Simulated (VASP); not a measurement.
# ThGe2 (P6/mmm) in VASP: a series of runs

Runs on ThGe2. Level: PBE. Tasks: single point, relaxation of shape and atoms at fixed volume.

Everything below comes from runs of VASP 6.6.1. Logs are shortened: lines on timing, memory, paths and dates and some standing lists are left out, and cuts for length are marked.

### 1 Starting point

It takes space group P6/mmm (No. 191, hexagonal). The conventional cell has a = 4.275 Å, b = 4.275 Å, c = 4.629 Å, α = 90.00°, β = 90.00°, γ = 120.00°. Around Th (site symmetry 6/mmm) lie 12 Ge at 3.38 Å. Ge (site symmetry -6m2) has 3 Ge at 2.47 Å as nearest neighbours.

The cell comes from a database or a generator and needn't be the stable form of this composition.

### 2 Single point, PBE

INCAR

```
SYSTEM = ThGe2
PREC = Accurate ; ENCUT = 520
EDIFF = 1E-7 ; ISMEAR = 0
SIGMA = 0.05 ; LREAL = .FALSE.
LASPH = .TRUE. ; NELM = 100
ALGO = Normal ; ISIF = 2
LWAVE = .FALSE. ; LCHARG = .FALSE.
GGA = PE ; NBANDS = 27
```

KPOINTS

```
regular mesh
0
G
  6 6 4
  0 0 0
```

POSCAR

```
ThGe2
1.0
    4.2748859897      0.0000000000      0.0000000000
   -2.1374429948      3.7021598653      0.0000000000
    0.0000000000      0.0000000000      4.6286843742
Th Ge
1 2
Direct
    0.0000000000      0.0000000000      0.0000000000
    0.3333333333      0.6666666667      0.5000000000
    0.6666666667      0.3333333333      0.5000000000
```

Potentials or basis: VASP PAW PBE potentials, release 64 (Th, Ge_d).

Run with:

```sh
> cat potpaw_PBE.64/Th/POTCAR potpaw_PBE.64/Ge_d/POTCAR > POTCAR
> mpirun -np 1 vasp_std > vasp.out
```

OUTCAR:

```text
SYSTEM = ThGe2
   PREC = Accurate
   ENCUT = 520
   EDIFF = 1E-7
   ISMEAR = 0
   LREAL = .FALSE.
   LASPH = .TRUE.
   NELM = 100
   ISIF = 2
   GGA = PE

 ion  position               nearest neighbor table
   1  0.000  0.000  0.000-
   2  0.333  0.667  0.500-   3 2.47   3 2.47   3 2.47
   3  0.667  0.333  0.500-   2 2.47   2 2.47   2 2.47

  LATTYP: Found a hexagonal cell.
 ALAT       =     4.2748859897
 C/A-ratio  =     1.0827620632

  Lattice vectors:

 A1 = (   4.2748859897,   0.0000000000,   0.0000000000)
 A2 = (  -2.1374429948,   3.7021598653,   0.0000000000)
 A3 = (   0.0000000000,   0.0000000000,   4.6286843742)

Analysis of symmetry for initial positions (statically):
=====================================================================
 Subroutine PRICEL returns:
 Original cell was already a primitive cell.

 Routine SETGRP: Setting up the symmetry group for a
 hexagonal supercell.

 Subroutine GETGRP returns: Found 24 space group operations
 (whereof 24 operations were pure point group operations)
 out of a pool of 24 trial point group operations.

The static configuration has the point symmetry D_6h.

Analysis of symmetry for dynamics (positions and initial velocities):
=====================================================================
 Subroutine PRICEL returns:
 Original cell was already a primitive cell.

 Routine SETGRP: Setting up the symmetry group for a
 hexagonal supercell.

 Subroutine GETGRP returns: Found 24 space group operations
 (whereof 24 operations were pure point group operations)
 out of a pool of 24 trial point group operations.

The dynamic configuration has the point symmetry D_6h.

 Subroutine INISYM returns: Found 24 space group operations
 (whereof 24 operations are pure point group operations),
 and found     1 'primitive' translations

----------------------------------------------------------------------------------------

                                     Primitive cell

  volume of cell :      73.2550

  direct lattice vectors                    reciprocal lattice vectors
     4.274885990  0.000000000  0.000000000     0.233924367  0.135056296  0.000000000
    -2.137442995  3.702159865  0.000000000     0.000000000  0.270112593  0.000000000
     0.000000000  0.000000000  4.628684374     0.000000000  0.000000000  0.216044111

  length of vectors
     4.274885990  4.274885990  4.628684374     0.270112593  0.270112593  0.216044111

  position of ions in fractional coordinates (direct lattice)
     0.000000000  0.000000000  0.000000000
     0.333333333  0.666666667  0.500000000
     0.666666667  0.333333333  0.500000000

  ion indices of the primitive-cell ions
   primitive index   ion index
                 1           1
                 2           2
                 3           3

----------------------------------------------------------------------------------------

 KPOINTS: regular mesh

Automatic generation of k-mesh.
 Grid dimensions read from file:
 generate k-points for:    6    6    4

 Generating k-lattice:

  Cartesian coordinates                     Fractional coordinates (reciprocal lattice)
     0.038987395  0.022509383  0.000000000     0.166666667 -0.000000000  0.000000000
     0.000000000  0.045018765  0.000000000     0.000000000  0.166666667  0.000000000
     0.000000000  0.000000000  0.054011028     0.000000000  0.000000000  0.250000000

  Length of vectors
     0.045018765  0.045018765  0.054011028

  Shift w.r.t. Gamma in fractional coordinates (k-lattice)
     0.000000000  0.000000000  0.000000000

 Subroutine IBZKPT returns following result:
 ===========================================

 Found     21 irreducible k-points:

 Following reciprocal coordinates:
            Coordinates               Weight
  0.000000  0.000000  0.000000      1.000000
  0.166667 -0.000000  0.000000      6.000000
  0.333333  0.000000  0.000000      6.000000
  0.500000 -0.000000  0.000000      3.000000
  0.166667  0.166667  0.000000      6.000000
  0.333333  0.166667  0.000000     12.000000
[... 13 lines left out ...]
  0.333333  0.166667  0.500000     12.000000
  0.333333  0.333333  0.500000      2.000000
   k-points           NKPTS =     21   k-points in BZ     NKDIM =     21   number of bands    NBANDS=     27
   number of dos      NEDOS =    301   number of ions     NIONS =      3
   total plane-waves  NPLWV =  36864
   dimension x,y,z NGX =    32 NGY =   32 NGZ =   36
   dimension x,y,z NGXF=    64 NGYF=   64 NGZF=   72
   ions per type =               1   2
   NGX,Y,Z   is equivalent  to a cutoff of  12.44, 12.44, 12.93 a.u.
   NGXF,Y,Z  is equivalent  to a cutoff of  24.89, 24.89, 25.86 a.u.
 SYSTEM =  ThGe2
   PREC   = accura    normal or accurate (medium, high low for compatibility)
   ISTART =      0    job   : 0-new  1-cont  2-samecut
   ICHARG =      2    charge: 1-file 2-atom 10-const
   ISPIN  =      1    spin polarized calculation?
   LNONCOLLINEAR =      F non collinear calculations
   LSORBIT =      F    spin-orbit coupling
   LASPH  =      T    aspherical Exc in radial PAW
   ENCUT  =  520.0 eV  38.22 Ry    6.18 a.u.   7.95  7.95  8.61*2*pi/ulx,y,z
   NELM   =    100;   NELMIN=  2; NELMDL= -5     # of ELM steps
   EDIFF  = 0.1E-06   stopping-criterion for ELM
   LREAL  =      F    real-space projection
   EDIFFG = 0.1E-05   stopping-criterion for IOM
   NSW    =      0    number of steps for IOM
   IBRION =     -1    ionic relax: 0-MD 1-quasi-New 2-CG
   NFREE  =      0    steps in history (QN), initial steepest desc. (CG)
   ISIF   =      2    stress and relaxation
   ISYM   =      2    0-nonsym 1-usesym 2-fastsym
   POTIM  = 0.5000    time-step for ionic-motion
   TEBEG  =    0.0;   TEEND  =   0.0 temperature during run
   PSTRESS=    0.0 pullay stress
   NELECT =      40.0000    total number of electrons
   NUPDOWN=      -1.0000    fix difference up-down
   EMIN   =  10.00;   EMAX   =-10.00  energy-range for DOS
   EFERMI =   0.00;   METHOD = LEGACY
   ISMEAR =     0;   SIGMA  =   0.05  broadening in eV -4-tet -1-fermi 0-gaus
   EFERMI_NEDOS =   21; number of points for ismear=-14 and -15
   IALGO  =     38    algorithm
   IMIX   =      4    mixing-type and parameters
     AMIX     =   0.40;   BMIX     =  1.00
     AMIX_MAG =   1.60;   BMIX_MAG =  1.00
  volume/ion in A,a.u.               =      24.42       164.78
  Fermi-wavevector in a.u.,A,eV,Ry     =   1.338081  2.528606 24.360698  1.790461
  Thomas-Fermi vector in A             =   2.466579
   LORBIT       =      0    0 simple, 1 ext, 2 COOP (PROOUT), +10 PAW based schemes
   GGA     = PE    functional components
   LHFCALC =     F    Hartree Fock is set to
   AEXX    =    0.0000 exact exchange contribution
   IVDW    =     0    specifies the selected vdW correction
   LEPSILON=     F    determine dielectric tensor
   LRPA    =     F    only Hartree local field effects (RPA)
 non-spin polarized calculation
 Gauss-broadening in eV      SIGMA  =   0.05
  energy-cutoff  :      520.00
  volume of cell :       73.25
 maximum number of plane-waves:      1998
 NGX is ok and might be reduce to    32
   NGX = 15   NGY = 15   NGZ = 17

 number of electron      39.9999997 magnetization

 Free energy of the ion-electron system (eV)
  ---------------------------------------------------
  ext. energy  EPLUGINS =         0.00000000
  ---------------------------------------------------
  free energy    TOTEN  =       -17.54633812 eV

  energy without entropy =      -17.54188009  energy(sigma->0) =      -17.54410911

 E-fermi :   7.0662     XC(G=0): -10.7981

 val. band max:        7.0616430366   @ k =   0.3333   0.0000   0.0000
 cond. band min:       7.0902051090   @ k =   0.3333   0.0000   0.0000
 fundamental gap:      0.0285620724
 Fermi energy:         7.0661749019

 k-point     1 :       0.0000    0.0000    0.0000
  band No.  band energies     occupation
      1     -33.1929      2.00000
      2     -17.6686      2.00000
      3     -17.6686      2.00000
      4     -17.6078      2.00000
      5     -17.5799      2.00000
      6     -17.5799      2.00000
[... 19 lines left out ...]
     26       9.2530      0.00000
     27       9.3148      0.00000

 k-point     2 :       0.1667   -0.0000    0.0000
  band No.  band energies     occupation
      1     -33.1893      2.00000
      2     -17.6971      2.00000
      3     -17.6918      2.00000
      4     -17.6176      2.00000
      5     -17.5831      2.00000
      6     -17.5751      2.00000
[... 19 lines left out ...]
     26       9.0511      0.00000
     27       9.0926      0.00000

 k-point     3 :       0.3333    0.0000    0.0000
  band No.  band energies     occupation
      1     -33.1820      2.00000
      2     -17.7349      2.00000
      3     -17.7290      2.00000
      4     -17.6181      2.00000
      5     -17.5890      2.00000
      6     -17.5644      2.00000
[... 19 lines left out ...]
     26       8.9878      0.00000
     27       9.0114      0.00000

 k-point     4 :       0.5000   -0.0000    0.0000
  band No.  band energies     occupation
      1     -33.1783      2.00000
      2     -17.7497      2.00000
      3     -17.7443      2.00000
      4     -17.6167      2.00000
      5     -17.5918      2.00000
      6     -17.5581      2.00000
[... 19 lines left out ...]
     26       8.9460      0.00000
     27       9.0070      0.00000
[... 426 lines left out ...]
      4     -17.6260      2.00000
      5     -17.5897      2.00000
      6     -17.5663      2.00000
[... 19 lines left out ...]
     26       8.8548      0.00000
     27       8.9492      0.00000

 k-point    20 :       0.3333    0.1667    0.5000
  band No.  band energies     occupation
      1     -33.1758      2.00000
      2     -17.7770      2.00000
      3     -17.7037      2.00000
      4     -17.6324      2.00000
      5     -17.5950      2.00000
      6     -17.5501      2.00000
[... 19 lines left out ...]
     26       8.9733      0.00000
     27       9.2658      0.00000

 k-point    21 :       0.3333    0.3333    0.5000
  band No.  band energies     occupation
      1     -33.1740      2.00000
      2     -17.7947      2.00000
      3     -17.6666      2.00000
      4     -17.6666      2.00000
      5     -17.5972      2.00000
      6     -17.5261      2.00000
[... 19 lines left out ...]
     26       8.9864      0.00000
     27       9.4539      0.00000

------------------------ aborting loop because EDIFF is reached ----------------------------------------

  FORCE on cell =-STRESS in cart. coord.  units (eV):
  Direction    XX          YY          ZZ          XY          YZ          ZX
  --------------------------------------------------------------------------------------
  -------------------------------------------------------------------------------------
  Total        0.1363530      0.1363530     -5.4933770      0.0000000     -0.0000000      0.0000000
  in kB        2.9822081      2.9822081   -120.1469409      0.0000000     -0.0000000      0.0000000
  external PRESSURE =     -38.0608416 kB  Pullay stress =       0.0000000 kB

 VOLUME and BASIS-vectors are now :
 -----------------------------------------------------------------------------
  energy-cutoff  :      520.00
  volume of cell :       73.25
      direct lattice vectors                 reciprocal lattice vectors
     4.274885990  0.000000000  0.000000000     0.233924367  0.135056296  0.000000000
    -2.137442995  3.702159865  0.000000000     0.000000000  0.270112593  0.000000000
     0.000000000  0.000000000  4.628684374     0.000000000  0.000000000  0.216044111

 POSITION                                       TOTAL-FORCE (eV/Angst)
 -----------------------------------------------------------------------------------
      0.00000      0.00000      0.00000        -0.000000      0.000000      0.000000
     -0.00000      2.46811      2.31434         0.000000     -0.000000      0.000000
      2.13744      1.23405      2.31434        -0.000000      0.000000     -0.000000
 -----------------------------------------------------------------------------------
    total drift:                               -0.000000      0.000000      0.000000

  FREE ENERGIE OF THE ION-ELECTRON SYSTEM (eV)
  ---------------------------------------------------
  free  energy   TOTEN  =       -17.5463381163 eV

  energy  without entropy=      -17.5418800941  energy(sigma->0) =      -17.54410911
```

It took 45 s on 1 thread of Intel Xeon Platinum 8259CL at 2.50GHz (Skylake/Cascade Lake), shared host; peak memory 0.21 GiB.

What came out:

```yaml
Free_energy: -17.5463 eV
Pressure: -3.8 GPa
Band_gap_on_the_k_mesh: none (metal or under the smearing width)
```

Stress tensor (GPa, compression positive):
```
  0.30   0.00   0.00
  0.00   0.30   0.00
  0.00   0.00 -12.01
```

Caveat: spin-orbit coupling is left out, which moves the levels of the heavy elements.

### 3 Single point, PBE

This run uses another cell than the first one, of 23.03 Å³/atom, 0.943 times its volume.

INCAR

```
SYSTEM = ThGe2
PREC = Accurate ; ENCUT = 520
EDIFF = 1E-7 ; ISMEAR = 0
SIGMA = 0.05 ; LREAL = .False.
LASPH = .True. ; NELM = 100
ALGO = Normal ; ISIF = 2
LWAVE = .False. ; LCHARG = .False.
GGA = PE ; NBANDS = 27
```

KPOINTS

```
regular mesh
0
Gamma
  6 6 4
  0 0 0
```

POSCAR

```
ThGe2
1.0
    4.4515028618      0.0000000000      0.0000000000
   -2.2257514309      3.8551145633      0.0000000000
    0.0000000000      0.0000000000      4.0253051548
Th Ge
1 2
Direct
    0.0000000000      0.0000000000      0.0000000000
    0.3333333333      0.6666666667      0.5000000000
    0.6666666667      0.3333333333      0.5000000000
```

Potentials or basis: VASP PAW PBE potentials, release 64 (Th, Ge_d).

Run with:

```sh
> cat potpaw_PBE.64/Th/POTCAR potpaw_PBE.64/Ge_d/POTCAR > POTCAR
> mpirun -np 1 vasp_std > vasp.out
```

Run time: 46 s. Hardware: 1 thread of Intel Xeon Platinum 8259CL at 2.50GHz (Skylake/Cascade Lake), shared host; peak memory 0.22 GiB.

The run converged. Its results:

```yaml
Free_energy: -17.9814 eV
Pressure: 0.1 GPa
Band_gap_on_the_k_mesh: none (metal or under the smearing width)
```

Stress tensor (GPa, compression positive):
```
0.02 0.00 0.00
0.00 0.02 0.00
0.00 0.00 0.19
```

Levels at points of the mesh, in eV from the Fermi level:
| k point | band 17 | band 18 | band 19 | band 20 | band 21 | band 22 | band 23 | band 24 |
| --- | --- | --- | --- | --- | --- | --- | --- | --- |
| (0.00, 0.00, 0.00) | -3.24 | -3.24 | -1.29 | -1.24 | 0.67 | 0.67 | 1.88 | 1.88 |
| (0.50, 0.00, 0.00) | -3.13 | -2.73 | -1.81 | 0.37 | 1.25 | 1.66 | 2.02 | 2.09 |
| (0.00, 0.00, 0.50) | -2.95 | -2.34 | -2.34 | -1.17 | -1.17 | 0.11 | 0.51 | 0.51 |
| (0.50, 0.00, 0.50) | -4.19 | -3.21 | -1.96 | 0.01 | 1.71 | 1.73 | 1.87 | 2.23 |

Caveat: the k mesh is coarse (spacing up to 0.39 Å⁻¹), so the values aren't converged; spin-orbit coupling is left out, which moves the levels of the heavy elements.

### 4 Relaxation of shape and atoms at fixed volume, PBE

This run uses another cell than the first one, of 23.03 Å³/atom, 0.943 times its volume.

INCAR

```
PREC = Accurate
ENCUT = 600
EDIFF = 1E-6
ISMEAR = 0
SIGMA = 0.05
LREAL = F
LASPH = T
NELM = 100
ALGO = Normal
ISIF = 4
LWAVE = F
LCHARG = F
GGA = PE
IBRION = 2
NSW = 60
EDIFFG = -0.04
```

KPOINTS

```
regular mesh
0
Gamma
  6 6 4
```

POSCAR

```
ThGe2
1.0
    4.4392942855      0.0000000000      0.0000000000
   -2.2196471428      3.8445416261      0.0000000000
    0.0000000000      0.0000000000      4.0474757147
Th Ge
1 2
Direct
    0.0000000000      0.0000000000      0.0000000000
    0.3333333333      0.6666666667      0.5000000000
    0.6666666667      0.3333333333      0.5000000000
```

Run with:

```sh
> cat potpaw_PBE.64/Th/POTCAR potpaw_PBE.64/Ge_d/POTCAR > POTCAR
> mpirun -np 1 vasp_std > vasp.out
```

Wall time 59 s (1 thread of Intel Xeon Platinum 8259CL at 2.50GHz (Skylake/Cascade Lake), shared host); peak memory 0.23 GiB.

The run converged. Its results:

```
Free energy               : -17.9815 eV
Energy gained by relaxing : 0.2 meV/atom
Ionic steps               : 2
Pressure after relaxing   : 0.2 GPa
Band gap on the k mesh    : none (metal or under the smearing width)
```

Stress tensor (GPa, compression positive):
```
0.26 0.00 0.00
0.00 0.26 0.00
0.00 0.00 0.06
```

The path:
| step | energy change (eV) | largest force (eV/Å) | pressure (GPa) | volume (Å³) |
| --- | --- | --- | --- | --- |
| 1 | 0.0000 | 0.0000 | 0.21 | 69.08 |
| 2 | -0.0006 | 0.0000 | 0.19 | 69.08 |

Final structure:
```
CELL_PARAMETERS angstrom
4.44635 0.00000 0.00000
-2.22317 3.85065 0.00000
0.00000 0.00000 4.03464
ATOMIC_POSITIONS crystal
Th 0.00000 0.00000 0.00000
Ge 0.33333 0.66667 0.50000
Ge 0.66667 0.33333 0.50000
```

Levels at points of the mesh, in eV from the Fermi level:
```tsv
k point	band 16	band 17	band 18	band 19	band 20	band 21	band 22	band 23	band 24
(0.00, 0.00, 0.00)	-3.83	-3.24	-3.24	-1.30	-1.28	0.67	0.67	1.87	1.87
(0.50, 0.00, 0.00)	-8.69	-3.14	-2.73	-1.85	0.34	1.25	1.65	2.02	2.09
(0.00, 0.00, 0.50)	-5.32	-2.94	-2.35	-2.35	-1.16	-1.16	0.11	0.51	0.51
(0.50, 0.00, 0.50)	-7.54	-4.20	-3.22	-1.96	0.00	1.70	1.73	1.86	2.25
```

Caveat: the k mesh is coarse (spacing up to 0.39 Å⁻¹), so the values aren't converged; spin-orbit coupling is left out, which moves the levels of the heavy elements.

### 5 The runs side by side

```tsv
task	cell	cutoff (eV)	mesh quality	gap on the mesh (eV)	pressure (GPa)
single point	P6/mmm, 24.42 Å³/atom	520	not flagged	none	-3.8
single point	P6/mmm, 23.03 Å³/atom	520	coarse	none	0.1
relaxation of shape and atoms at fixed volume	relaxed at fixed volume	600	coarse	none	0.2
```

Alike in all rows: level PBE; potentials or basis VASP PAW PBE potentials, release 64 (Th, Ge_d); no spin polarisation; k mesh 6 × 6 × 4; smearing gaussian 0.05 eV.

Caveats: some runs use coarse meshes; spin-orbit coupling is left out, which moves the levels of the heavy elements.

Absolute energies hang on the potentials; compare differences alone.
